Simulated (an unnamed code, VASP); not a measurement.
**GaAs (GaAs(110)) in two plane-wave programs**

Aim: how closely do two programs agree when they are given the same cell, functional and k mesh? The cell is taken from a series of runs on this material, whose earlier steps may have relaxed or scaled it; both programs get it as it stands.

Calculated with the unnamed code; plane waves, with VASP 6.6.1 beside it; single point at PBE.

### Step 1. The starting structure

The cell holds 18 atoms: 9 Ga and 9 As. Cell: a = 4.155 Å, b = 5.876 Å, c = 32.152 Å, α = 90.0°, β = 90.0°, γ = 90.0°. It derives from GaAs. As first built, before any earlier steps moved the atoms: 9 layers, strained by +2 % in the plane. Vacuum lies along c.

### Step 2. The unnamed code: single point, PBE

The unnamed code runs on its default PAW (the set named soft_2) files.

A single point gives forces, pressure and levels at one fixed geometry, so differences don't come from the geometry; what else differs is listed under the comparison.

Input file input.yaml:

```yaml
crystal:
  lattice:
    - [4.1549222447, 0.0, 0.0]
    - [0.0, 5.8759473891, 0.0]
    - [0.0, 0.0, 32.1518438136]
  atoms:
    - { symbol: Ga, position: [0.0, 0.0577497807, 0.263220443] }
    - { symbol: Ga, position: [0.5, 0.4843683325, 0.3082859639] }
    - { symbol: Ga, position: [0.0, 0.9930770182, 0.3744059091] }
    - { symbol: Ga, position: [0.5, 0.4947087697, 0.4364033764] }
    - { symbol: Ga, position: [0.0, 0.9973500076, 0.5] }
    - { symbol: Ga, position: [0.5, 0.4947087697, 0.5635966236] }
    - { symbol: Ga, position: [0.0, 0.9930770182, 0.6255940909] }
    - { symbol: Ga, position: [0.5, 0.4843683325, 0.6917140361] }
    - { symbol: Ga, position: [0.0, 0.0577497807, 0.736779557] }
    - { symbol: As, position: [0.0, 0.7313785412, 0.3115008013] }
    - { symbol: As, position: [0.5, 0.2598483475, 0.2416183464] }
    - { symbol: As, position: [0.0, 0.7417905528, 0.4372233353] }
    - { symbol: As, position: [0.5, 0.2411667067, 0.3732724529] }
    - { symbol: As, position: [0.0, 0.7417905528, 0.5627766647] }
    - { symbol: As, position: [0.5, 0.2444738938, 0.5] }
    - { symbol: As, position: [0.0, 0.7313785412, 0.6884991987] }
    - { symbol: As, position: [0.5, 0.2411667067, 0.6267275471] }
    - { symbol: As, position: [0.5, 0.2598483475, 0.7583816536] }
hamiltonian:
  xc: pbe
  pseudopotentials: { kind: paw }
kpoints:
  mp_grid: { grid: [6, 4, 1] }
  band_path:
    path:
      - [0.0, 0.0, 0.0]
      - [0.07692, 0.0, 0.0]
      - [0.15385, 0.0, 0.0]
      - [0.26923, 0.0, 0.0]
      - [0.34615, 0.0, 0.0]
      - [0.42308, 0.0, 0.0]
      - [0.5, 0.0, 0.0]
      - [0.5, 0.07692, 0.0]
      - [0.5, 0.19231, 0.0]
      - [0.5, 0.26923, 0.0]
      - [0.5, 0.34615, 0.0]
      - [0.5, 0.46154, 0.0]
      - [0.5, 0.5, 0.0]
      - [0.42308, 0.5, 0.0]
      - [0.30769, 0.5, 0.0]
      - [0.23077, 0.5, 0.0]
      - [0.11538, 0.5, 0.0]
      - [0.03846, 0.5, 0.0]
      - [0.0, 0.5, 0.0]
      - [0.0, 0.38462, 0.0]
      - [0.0, 0.30769, 0.0]
      - [0.0, 0.23077, 0.0]
      - [0.0, 0.11538, 0.0]
      - [0.0, 0.03846, 0.0]
      - [0.03846, 0.03846, 0.0]
      - [0.11538, 0.11538, 0.0]
      - [0.19231, 0.19231, 0.0]
      - [0.30769, 0.30769, 0.0]
      - [0.38462, 0.38462, 0.0]
      - [0.5, 0.5, 0.0]
    npoints: 1
scf:
  occupations: { method: gaussian, width: 0.03 }
  n_extra_bands: 15
efield:
  axis: 3
  dipole_correction: true
  ramp_width: 0.04
output:
  forces: true
  eigenvalues: true
```

Started as:

```
$ dft run input.yaml --threads 8 --pin off --max-ram 18432MiB --backend cpu --events-out ev --progress --plain --runs-dir out
```

Numbers of over 12 decimals in the logs are rounded to 6 here.

The log of the run:

```text
scf.n_extra_bands = 15 over 126 filled bands (N_el = 252.0): the run solves 141 bands
Engine: dft, aarch64-unknown-linux-gnu
Pseudopotentials: kind: paw
Pseudopotential: Ga, paw, valence charge 13, recommended cutoff 420 eV (normal), Ga.paw
Pseudopotential: As, paw, valence charge 15, recommended cutoff 420 eV (normal), As.paw
Functional definition: PBE
  parameter kappa = 0.804
  parameter beta = 0.066725
  exchange = pbe_x(kappa = kappa, mu = beta*pi^2/3)
  correlation = pbe_c(beta = beta)
Crystal: 18 atoms, lattice volume = 784.958 Å³
Basis set: ecut = 420 eV, 15229 PW (Γ), exchange–correlation on 60×80×432 points (8 copies of the dense FFT grid, shifted against one another)
Bands: 141, of which v1, the nominal top of the filled ones, is band 126 counted from 1 (125 counted from 0)
Symmetry: 2 space group operations
k-points: 12 of 24 (time reversal used)
Non-local potential: Ga, projectors of the file, l = 0: 2, l = 1: 2, l = 2: 3, l = 3: 1
Non-local potential: As, projectors of the file, l = 0: 2, l = 1: 2, l = 2: 3, l = 3: 1
PAW form: soft (Blöchl's): semilocal exchange-correlation on the pseudo side does not see the compensation charge
PAW one-centre angular grid: Ga, 590 points (default); XC on 64 Gauss nodes
PAW one-centre angular grid: As, 590 points (default); XC on 64 Gauss nodes
Initial density: superposition of atomic densities (neutral atoms: chi_scale 0, normalization atom), corrected by the library's trained network
Initial wavefunctions: pseudopotential atomic-orbital guess
Functional: x = pbe(κ = 0.804, μ = 0.219515), c = pbe(β = 0.066725)
SCF iter   1: F=—  HF=-77756.843052 eV  |F-HF|=—  |Δ(HF+E_count)|=         —  Δρ=1.67e-3  dr2=1.36e-1  ethr=1.77e-3  p=0.000 e·Å  D=1.11e-13 V/Å  ΔV_dip=-0.00 eV  dr2_dipole=4.11e-9  V_vac-E_F(+/−)=4.61/4.61 eV  ⟨swp⟩=6.3  Hψ=6104  notcnv=0  defer=17
efield: sawtooth ramp at fractional position 0.9800 (placed from the atoms, in the widest stretch of the axis that holds none; the zero of the levels goes with the place), width 0.0400; the density the first Hamiltonian is built on has a dipole p = 0.000 e·Å; the dipole correction subtracts the counter field D = 1.11e-13 V/Å, which shifts the + side's vacuum level by -0.00 eV against the − side's; the planar-averaged density in the ramp window peaks in size at 8.1e-6 e/Å³
preconditioner: auto → Resta (q_TF=auto, 2.258 Å⁻¹)  ε∞=2.7  [insulator: Δε(μ)=0.440 eV  Ē_g=13.006 eV  σ=0.030 eV  W_gap=1.00  n_scr=164 (ndim 8)  ℏωp=16.9 eV  f_vac=0.434  D(μ)=0.00/eV (n_scr^D=0)  ε∞_Penn≈2.7  vacuum switching on, ρ_ref=1.2e-2 e/Å³]
SCF iter   2: F=—  HF=-77756.835127 eV  |F-HF|=—  |Δ(HF+E_count)|=   7.92e-3  Δρ=1.14e-3  dr2=1.49e-1  ethr=5.41e-5  p=-0.000 e·Å  D=-8.79e-6 V/Å  ΔV_dip=0.00 eV  dr2_dipole=3.69e-8  V_vac-E_F(+/−)=4.92/4.92 eV  ⟨swp⟩=4.0  Hψ=3261  notcnv=0  defer=84
SCF iter   3: F=—  HF=-77756.821414 eV  |F-HF|=—  |Δ(HF+E_count)|=   1.37e-2  Δρ=5.71e-4  dr2=5.51e-3  ethr=5.41e-5  p=0.000 e·Å  D=5.36e-6 V/Å  ΔV_dip=-0.00 eV  dr2_dipole=1.13e-8  V_vac-E_F(+/−)=4.74/4.74 eV  ⟨swp⟩=2.8  Hψ=1921  notcnv=0  defer=84
SCF iter   4: F=—  HF=-77756.822442 eV  |F-HF|=—  |Δ(HF+E_count)|=   1.03e-3  Δρ=2.99e-4  dr2=8.92e-4  ethr=2.19e-6  p=-0.000 e·Å  D=-2.16e-5 V/Å  ΔV_dip=0.00 eV  dr2_dipole=2.29e-7  V_vac-E_F(+/−)=4.75/4.75 eV  ⟨swp⟩=2.0  Hψ=2637  notcnv=0  defer=84
SCF iter   5: F=—  HF=-77756.822069 eV  |F-HF|=—  |Δ(HF+E_count)|=   3.74e-4  Δρ=1.02e-4  dr2=1.02e-4  ethr=3.54e-7  p=0.000 e·Å  D=2.43e-5 V/Å  ΔV_dip=-0.00 eV  dr2_dipole=2.92e-7  V_vac-E_F(+/−)=4.75/4.75 eV  ⟨swp⟩=2.0  Hψ=2693  notcnv=0  defer=84
SCF iter   6: F=—  HF=-77756.822144 eV  |F-HF|=—  |Δ(HF+E_count)|=   7.53e-5  Δρ=4.65e-5  dr2=3.53e-5  ethr=4.05e-8  p=-0.001 e·Å  D=-1.79e-4 V/Å  ΔV_dip=0.01 eV  dr2_dipole=1.55e-5  V_vac-E_F(+/−)=4.75/4.74 eV  ⟨swp⟩=2.0  Hψ=3120  notcnv=0  defer=84
SCF iter   7: F=—  HF=-77756.822256 eV  |F-HF|=—  |Δ(HF+E_count)|=   1.12e-4  Δρ=2.07e-5  dr2=4.56e-5  ethr=1.40e-8  p=0.001 e·Å  D=2.96e-4 V/Å  ΔV_dip=-0.01 eV  dr2_dipole=4.21e-5  V_vac-E_F(+/−)=4.74/4.75 eV  ⟨swp⟩=2.0  Hψ=3195  notcnv=0  defer=84
SCF iter   8: F=—  HF=-77756.822253 eV  |F-HF|=—  |Δ(HF+E_count)|=   2.92e-6  Δρ=1.21e-5  dr2=1.27e-5  ethr=1.40e-8  p=-0.001 e·Å  D=-1.49e-4 V/Å  ΔV_dip=0.00 eV  dr2_dipole=1.06e-5  V_vac-E_F(+/−)=4.75/4.74 eV  ⟨swp⟩=2.0  Hψ=1833  notcnv=0  defer=84
SCF iter   9: F=—  HF=-77756.822252 eV  |F-HF|=—  |Δ(HF+E_count)|=   9.73e-7  Δρ=5.24e-6  dr2=6.45e-7  ethr=5.03e-9  p=-0.000 e·Å  D=-3.06e-5 V/Å  ΔV_dip=0.00 eV  dr2_dipole=4.53e-7  V_vac-E_F(+/−)=4.74/4.74 eV  ⟨swp⟩=2.0  Hψ=1815  notcnv=0  defer=84
SCF iter  10: F=-77756.822253 eV  HF=-77756.822253 eV  |F-HF|=1.15e-8  |Δ(HF+E_count)|=   3.12e-7  Δρ=2.00e-6  dr2=6.45e-8  ethr=3.97e-11  p=-0.000 e·Å  D=-5.64e-6 V/Å  ΔV_dip=0.00 eV  dr2_dipole=1.44e-8  V_vac-E_F(+/−)=4.74/4.74 eV  ⟨swp⟩=9.4  Hψ=7986  notcnv=0
SCF 1 converged in 10 iterations: F = -77756.822253 eV  dr2 = 6.45e-8
  greatest PAW one-centre occupation: 0.999 electrons in one spin orbital (limit 2), on the As atom at site 17 (counted from 0), in its partial waves of l = 2
NSCF: frozen V_eff on 30 k-points
efield: sawtooth ramp at fractional position 0.9800 (kept from the solve that this one continues, or follows in the run), width 0.0400; the density the first Hamiltonian is built on has a dipole p = -0.000 e·Å; the dipole correction subtracts the counter field D = -5.64e-6 V/Å, which shifts the + side's vacuum level by +0.00 eV against the − side's; the planar-averaged density in the ramp window peaks in size at 6.8e-6 e/Å³
SCF converged after 10 iterations
Free energy (F): -77756.822253 eV
Harris-Foulkes:  -77756.822253 eV  (|F-HF|=1.15e-8)
Internal energy: -77756.822253 eV  (E = F + TS)
E sigma→0 (E₀):  -77756.822253 eV
Fermi energy:    2.028178 eV
Dipole field:    D = 0.000076 V/Å  (p = 0.000329 e·Å, saw-weighted, corrected)
Work function:   Φ+ = 4.7425 eV   Φ− = 4.7449 eV
Levels:          The Fermi level and band energies are counted from a zero that moves with the ramp; work functions are not
--- Per-component energies (eV) ---
  E_band       = -4353.493820
  E_kinetic    = 1950.913039
  E_local      = -279147.401788  (includes V_loc(G=0)·N_el)
  E_nonlocal   = -2214.995030
  E_hartree    = 138945.756628
  E_xc         = -1324.321914
  E_vxc        = -1220.643073  (∫ρ·V_xc dr)
  E_paw        = -34415.905474  (= ΣΔE_a)
  E_vpaw       = -1612.853918  (= ΣTr[D̂ρ^β])
  E_aug_tail   = -0.000870  (compensation charges beyond the density's cutoff)
  E_efield     = 0.000000  (sawtooth field / dipole correction)
  E_vefield    = 0.000000  (∫n·V_field dr)
  E_ewald      = 98449.133157
  E_smearing   = -0.000000  (= −TS)
  E_closure    = -0.000000  (closes the sum)
  Σ components = -77756.822253   (vs F -77756.822253, Δ=0.00e0)
--- Forces (eV/Å), atoms counted from 1 ---
  atom   1  Ga     0.00000000     0.01331425     0.00384600
  atom   2  Ga     0.00000000     0.01508990     0.01577247
  atom   3  Ga     0.00000000    -0.02027276     0.00699846
  atom   4  Ga     0.00000000    -0.02809941     0.01442507
  atom   5  Ga     0.00000000    -0.00909318     0.00002023
  atom   6  Ga     0.00000000    -0.02809789    -0.01438539
  atom   7  Ga     0.00000000    -0.02026984    -0.00696241
  atom   8  Ga     0.00000000     0.01510115    -0.01574103
  atom   9  Ga     0.00000000     0.01334205    -0.00383992
  atom  10  As     0.00000000     0.02199268     0.01328808
  atom  11  As     0.00000000     0.00477511     0.08123521
  atom  12  As     0.00000000    -0.01158688     0.00730728
  atom  13  As     0.00000000     0.02036651     0.01518283
  atom  14  As     0.00000000    -0.01158661    -0.00735482
  atom  15  As     0.00000000    -0.02207191    -0.00002465
  atom  16  As     0.00000000     0.02198447    -0.01333307
  atom  17  As     0.00000000     0.02036211    -0.01523389
  atom  18  As     0.00000000     0.00477941    -0.08124833
  max |Σ_I F_I| component: 4.79e-5 eV/Å
--- Band table (eV; the first three rows and the last of 12) ---
  k-point 0: bands = [... 122 lower, 1.5979, 1.6131, 1.6733, 1.7671, 2.2892, 3.0781, 3.2882, 3.3734, ... 11 higher]
  k-point 1: bands = [... 122 lower, 1.2282, 1.2365, 1.3758, 1.4390, 2.9614, 3.0089, 3.2087, 3.2685, ... 11 higher]
  k-point 2: bands = [... 122 lower, 0.7848, 0.8323, 1.0085, 1.0402, 2.6249, 2.7185, 2.9411, 3.2025, ... 11 higher]
  k-point 11: bands = [... 122 lower, 0.6179, 0.7629, 1.0448, 1.2070, 2.7145, 3.2878, 3.3310, 4.2365, ... 11 higher]
```

The job ended after 1.9 min (8 threads of Arm Neoverse N1, shared host; peak memory 5.6 GiB).

(Continued in part 2 of 2.)

[Lines on the potential files, build, host, timing and source positions are cut from VASP's logs without a mark.]

[Logs are printed without paths, hosts, clocks, repeated set-up lines and the standing remarks that a program may print on its own settings, such as how far it seeks lower states.]

[Hosts, paths, dates, database ids (printed as entryN), source tags and the programs' standing remarks are cut or masked in the printed files.]
